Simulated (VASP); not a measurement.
A run of VASP 6.6.1 is set up as follows.

File INCAR:

```
PREC     = Accurate       # precision mode
ENCUT    = 520            # plane-wave cutoff, eV
EDIFF    = 1E-6           # SCF threshold, eV
ISMEAR   = 0              # smearing method
SIGMA    = 0.1            # smearing width, eV
LREAL    = False          # projectors in reciprocal space
LASPH    = True           # aspherical terms in the spheres
NELM     = 100            # most SCF steps
ALGO     = Normal         # electronic algorithm
ISIF     = 2              # what is computed and relaxed
LWAVE    = False          # write WAVECAR
LCHARG   = True           # write CHGCAR
GGA      = PE             # functional
LELF     = True           # ELF
LVHAR    = True         
NBANDS   = 30             # bands
```

Contents of KPOINTS:

```
Automatic mesh
0
Gamma
  4 4 1
```

File POSCAR:

```
SrHg
1.0
    3.9425850000      0.0000000000      0.0000000000
    0.0575530000      3.9429800000      0.0000000000
    0.0000000000      0.0000000000     15.9736230000
Hg Sr
2 2
Direct
    0.0420935334      0.9763638162      0.1883226492
    0.9882847732      0.9858092103      0.4231422640
    0.5212746852      0.5049127817      0.0622371018
    0.5610318860      0.4779438394      0.3042833802
```

Potentials or basis: VASP PAW PBE potentials, release 64 (Hg, Sr_sv).

Run with:

```console
$ cat potpaw_PBE.64/Hg/POTCAR potpaw_PBE.64/Sr_sv/POTCAR > POTCAR
$ mpirun -np 1 vasp_std > vasp.out
```

**Question.** Estimate the band gap on the k mesh.

**Answer.** None (metal or under the smearing width).

**Question.** What does it give for the largest force?

**Answer.** 0.606 eV/Å.

Forces in eV/Å, atoms in the order of the input:
```
Hg   0.024  0.112 -0.595
Hg   0.243 -0.055  0.336
Sr   0.077 -0.113 -0.131
Sr  -0.344  0.056  0.391
```

Caveat: the k mesh is coarse (spacing up to 0.40 Å⁻¹), so the values aren't converged. The run has no spin-orbit coupling, so splittings on Hg are missing.

Run time: the PBE single point behind this (4 atoms in its input) took 67 s (wall time) on one MPI rank of Intel Xeon 6975P-C (Granite Rapids). The host was shared, so the time is rough.
